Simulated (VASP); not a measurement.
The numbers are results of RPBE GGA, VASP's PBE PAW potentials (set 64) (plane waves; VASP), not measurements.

VASP input:

INCAR:
```
# general
SYSTEM =GaAs
PREC   =Accurate
ENCUT  =520
LREAL  =.False.
LASPH  =.True.
ICHARG =11

# electronic loop
EDIFF  =1E-7
NELM   =100
ALGO   =Normal
LMAXMIX=4

# smearing
ISMEAR =0
SIGMA  =0.05

# functional
GGA    =RP

# output
LWAVE  =.False.
LCHARG =.False.
LORBIT =11
```

**KPOINTS**
```
k-points along high-symmetry lines
15
Line-mode
Reciprocal
  0.000000   0.000000   0.000000 ! GAMMA
 -0.500000  -0.500000   0.000000 ! X

 -0.500000  -0.500000   0.000000 ! X
 -0.375000  -0.375000   0.250000 ! U

 -0.375000   0.000000   0.375000 ! K
  0.000000   0.000000   0.000000 ! GAMMA

  0.000000   0.000000   0.000000 ! GAMMA
  0.000000   0.000000   0.500000 ! L

  0.000000   0.000000   0.500000 ! L
 -0.500000  -0.250000   0.250000 ! W

 -0.500000  -0.250000   0.250000 ! W
 -0.500000  -0.500000   0.000000 ! X
```

POSCAR:
```
GaAs
5.8087590
  0.0000000000   0.4999999608   0.4999999608
  0.4999999608   0.0000000000   0.4999999608
  0.4999999608   0.4999999608   0.0000000000
Ga As
1 1
direct
  0.0000000000   0.0000000000   0.0000000000
  0.2500000000   0.2500000000   0.2500000000
```

POTCAR, in this order: Ga_d As (PBE.64 set). Program: vasp_std. Read from the step before: CHGCAR.

Output of the run:

OSZICAR:
```
       N       E                     dE             d eps       ncg     rms          rms(c)
DAV:   1     0.811964442229E+02    0.81196E+02   -0.93046E+03  2369   0.186E+03
DAV:   2     0.333289623571E+00   -0.80863E+02   -0.78070E+02  2470   0.325E+02
DAV:   3    -0.606051313195E+01   -0.63938E+01   -0.62603E+01  2975   0.744E+01
DAV:   4    -0.617091162718E+01   -0.11040E+00   -0.11018E+00  2766   0.108E+01
DAV:   5    -0.617286435221E+01   -0.19527E-02   -0.19525E-02  2891   0.123E+00
DAV:   6    -0.617294839535E+01   -0.84043E-04   -0.84042E-04  3319   0.221E-01
DAV:   7    -0.617294896966E+01   -0.57431E-06   -0.57410E-06  2882   0.164E-02
DAV:   8    -0.617294898346E+01   -0.13792E-07   -0.13803E-07  2158   0.233E-03
   1 F= -.61729490E+01 E0= -.61716516E+01  d E =-.259486E-02
```

File OUTCAR:
```
 val. band max:        3.3089317309   @ k =   0.0000   0.0000   0.0000

 cond. band min:       3.3589534371   @ k =   0.0000   0.0000   0.0000



 k-point     1 :       0.0000    0.0000    0.0000
  band No.  band energies     occupation
      1     -11.3706      2.00000
      2     -11.3706      2.00000
      3     -11.3706      2.00000
      4     -11.3097      2.00000
      5     -11.3097      2.00000
      6      -8.8239      2.00000
      7       3.3089      1.76469
      8       3.3089      1.76467
      9       3.3089      1.76467
     10       3.3590      0.81958
     11       7.0435      0.00000
     12       7.0435      0.00000
     13       7.0435      0.00000

 k-point     2 :      -0.0357   -0.0357    0.0000
  band No.  band energies     occupation
      1     -11.3719      2.00000
      2     -11.3702      2.00000
      3     -11.3702      2.00000
      4     -11.3099      2.00000
      5     -11.3096      2.00000
      6      -8.8061      2.00000
      7       2.7321      2.00000
      8       3.2510      1.99526
      9       3.2510      1.99526
     10       3.9324      0.00000
     11       6.9791      0.00000
     12       7.1249      0.00000
     13       7.1249      0.00000

 k-point     3 :      -0.0714   -0.0714    0.0000
  band No.  band energies     occupation
      1     -11.3756      2.00000
      2     -11.3689      2.00000
      3     -11.3689      2.00000
      4     -11.3103      2.00000
      5     -11.3092      2.00000
      6      -8.7530      2.00000
      7       2.1346      2.00000
      8       3.0922      2.00000
      9       3.0922      2.00000
     10       4.5142      0.00000
     11       6.8090      0.00000
     12       7.3539      0.00000
     13       7.3539      0.00000

 k-point     4 :      -0.1071   -0.1071    0.0000
  band No.  band energies     occupation
      1     -11.3815      2.00000
      2     -11.3668      2.00000
      3     -11.3668      2.00000
      4     -11.3112      2.00000
...
```

The density is held fixed in this step, so its total energy and stress have no physical meaning.

The compound is GaAs in the zinc blende structure. It was relaxed first, which changed the volume by +9 %.
